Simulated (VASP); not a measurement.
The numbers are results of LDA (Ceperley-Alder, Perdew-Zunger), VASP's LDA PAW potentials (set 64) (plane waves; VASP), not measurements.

The input files of a VASP run:

KPOINTS:
```
Automatic mesh
0
Gamma
9 9 6
0 0 0
```

**INCAR**
```
SYSTEM = C
PREC = Accurate; ENCUT = 620; LREAL = .FALSE.
LASPH = .TRUE.
EDIFF = 1E-6; NELM = 100; ALGO = Normal
ISMEAR = 0; SIGMA = 0.05
IBRION = 2; NSW = 30; ISIF = 3
EDIFFG = -0.01
LWAVE = .FALSE.; LCHARG = .FALSE.
LATTICE_CONSTRAINTS = .FALSE. .FALSE. .TRUE.
```

File POSCAR:
```
C
1
    2.5754606732     0.0000000000     0.0000000000
    0.0000000000     2.5754606732     0.0000000000
    0.0000000000     0.0000000000     3.5048773644
C
4
Direct
  0.0000000000   0.0000000000   0.0000000000
  0.5000000000   0.0000000000   0.2500000000
  0.5000000000   0.5000000000   0.5000000000
  0.0000000000   0.5000000000   0.7500000000
```

POTCAR, in this order: C (LDA.64 set). Program: vasp_std.

What VASP printed:

OUTCAR:
```
 ion  position               nearest neighbor table
   1  0.000  0.000  0.000-   2 1.56   4 1.56   4 1.56   2 1.56
   2  0.500  0.000  0.250-   1 1.56   3 1.56   3 1.56   1 1.56
   3  0.500  0.500  0.500-   2 1.56   4 1.56   2 1.56   4 1.56
   4  0.000  0.500  0.750-   1 1.56   3 1.56   1 1.56   3 1.56
  LATTYP: Found a simple tetragonal cell.
 ALAT       =     2.5754606732
 C/A-ratio  =     1.3608739597
 Subroutine PRICEL returns following result:
  LATTYP: Found a body centered tetragonal cell.
 ALAT       =     2.5754606732
 C/A-ratio  =     1.3608739597
 Subroutine GETGRP returns: Found 16 space group operations
The static configuration has the point symmetry D_2d.
 The point group associated with its full space group is D_4h.
The dynamic configuration has the point symmetry D_2d.
 Subroutine INISYM returns: Found 16 space group operations
 Subroutine IBZKPT returns following result:
 Found     60 irreducible k-points:

 Following reciprocal coordinates:
            Coordinates               Weight
  0.000000  0.000000  0.000000      1.000000
  0.111111  0.000000  0.000000      4.000000
  0.222222  0.000000  0.000000      4.000000
...
```

File OSZICAR:
```
       N       E                     dE             d eps       ncg     rms          rms(c)
DAV:   1     0.353598100523E+02    0.35360E+02   -0.99169E+03  1440   0.152E+03
DAV:   2    -0.392209723304E+02   -0.74581E+02   -0.68022E+02  2056   0.226E+02
DAV:   3    -0.418297369787E+02   -0.26088E+01   -0.25900E+01  1876   0.416E+01
DAV:   4    -0.418554006613E+02   -0.25664E-01   -0.25612E-01  1792   0.456E+00
DAV:   5    -0.418558476158E+02   -0.44695E-03   -0.44670E-03  1824   0.551E-01    0.774E+00
DAV:   6    -0.407530017638E+02    0.11028E+01   -0.77317E-01  1644   0.683E+00    0.449E+00
DAV:   7    -0.403658476717E+02    0.38715E+00   -0.87806E-01  1672   0.738E+00    0.944E-01
DAV:   8    -0.403650931028E+02    0.75457E-03   -0.16898E-02  1796   0.112E+00    0.399E-02
DAV:   9    -0.403650894566E+02    0.36462E-05   -0.23670E-04  1760   0.133E-01    0.238E-02
DAV:  10    -0.403650945040E+02   -0.50474E-05   -0.83542E-06  1820   0.255E-02    0.453E-03
DAV:  11    -0.403650939417E+02    0.56227E-06   -0.11951E-06  1308   0.910E-03
   1 F= -.40365094E+02 E0= -.40365094E+02  d E =-.403651E+02
```

**OUTCAR**
```
------------------------ aborting loop because EDIFF is reached ----------------------------------------
  FORCE on cell =-STRESS in cart. coord.  units (eV):
  Direction    XX          YY          ZZ          XY          YZ          ZX
  --------------------------------------------------------------------------------------
  Total       -4.8406207     -4.8406207     -0.0101695      0.0000000      0.0000000      0.0000000
  in kB     -333.6022423   -333.6022423     -0.7008563      0.0000000      0.0000000      0.0000000
  external PRESSURE =    -222.6351136 kB  Pullay stress =       0.0000000 kB
  volume of cell :       23.25
      direct lattice vectors                 reciprocal lattice vectors
     2.575460673  0.000000000  0.000000000     0.388280050  0.000000000  0.000000000
     0.000000000  2.575460673  0.000000000     0.000000000  0.388280050  0.000000000
     0.000000000  0.000000000  3.504877364     0.000000000  0.000000000  0.285316688
 POSITION                                       TOTAL-FORCE (eV/Angst)
 -----------------------------------------------------------------------------------
      0.00000      0.00000      0.00000         0.000000     -0.000000     -0.000000
      1.28773      0.00000      0.87622         0.000000      0.000000      0.000000
      1.28773      1.28773      1.75244        -0.000000     -0.000000     -0.000000
      0.00000      1.28773      2.62866        -0.000000      0.000000     -0.000000
 -----------------------------------------------------------------------------------
    total drift:                                0.000000      0.000000     -0.000000
  FREE ENERGIE OF THE ION-ELECTRON SYSTEM (eV)
  ---------------------------------------------------
  free  energy   TOTEN  =       -40.3650939417 eV

  energy  without entropy=      -40.3650939417  energy(sigma->0) =      -40.36509394

 reached required accuracy - stopping structural energy minimisation
```
(Selected blocks of OUTCAR.)

### OUTCAR
```
 val. band max:        9.7329576454   @ k =   0.0000   0.0000   0.0000

 cond. band min:      12.8574167760   @ k =   0.0000   0.0000   0.3333


 Fermi energy:        10.0080639790

 k-point     1 :       0.0000    0.0000    0.0000
  band No.  band energies     occupation
      1     -11.6254      2.00000
      2      -2.6714      2.00000
      3      -2.6714      2.00000
      4       2.8617      2.00000
      5       2.8617      2.00000
      6       9.1876      2.00000
      7       9.1876      2.00000
      8       9.7330      2.00000
      9      13.4398      0.00000
     10      13.4398      0.00000
     11      14.5502      0.00000
     12      15.0117      0.00000

 k-point     2 :       0.1111    0.0000    0.0000
  band No.  band energies     occupation
      1     -11.4073      2.00000
      2      -2.6380      2.00000
      3      -2.4798      2.00000
      4       1.9137      2.00000
      5       3.0457      2.00000
      6       8.1213      2.00000
      7       8.8412      2.00000
      8       9.0303      2.00000
      9      13.6193      0.00000
     10      14.9026      0.00000
     11      15.2323      0.00000
     12      15.3853      0.00000

 k-point     3 :       0.2222    0.0000    0.0000
  band No.  band energies     occupation
      1     -10.7556      2.00000
      2      -2.9359      2.00000
      3      -1.9077      2.00000
      4       0.4854      2.00000
      5       3.5826      2.00000
      6       6.0621      2.00000
      7       6.9912      2.00000
      8       8.5430      2.00000
      9      14.1472      0.00000
     10      15.8875      0.00000
     11      16.6482      0.00000
     12      17.2247      0.00000

 k-point     4 :       0.3333    0.0000    0.0000
  band No.  band energies     occupation
      1      -9.6810      2.00000
      2      -4.4172      2.00000
      3      -0.9616      2.00000
      4       0.4701      2.00000
      5       3.9283      2.00000
      6       4.4275      2.00000
...
```

The compound is C in the diamond structure. This cell is a film held at an in-plane strain of +3 % and +3 %.
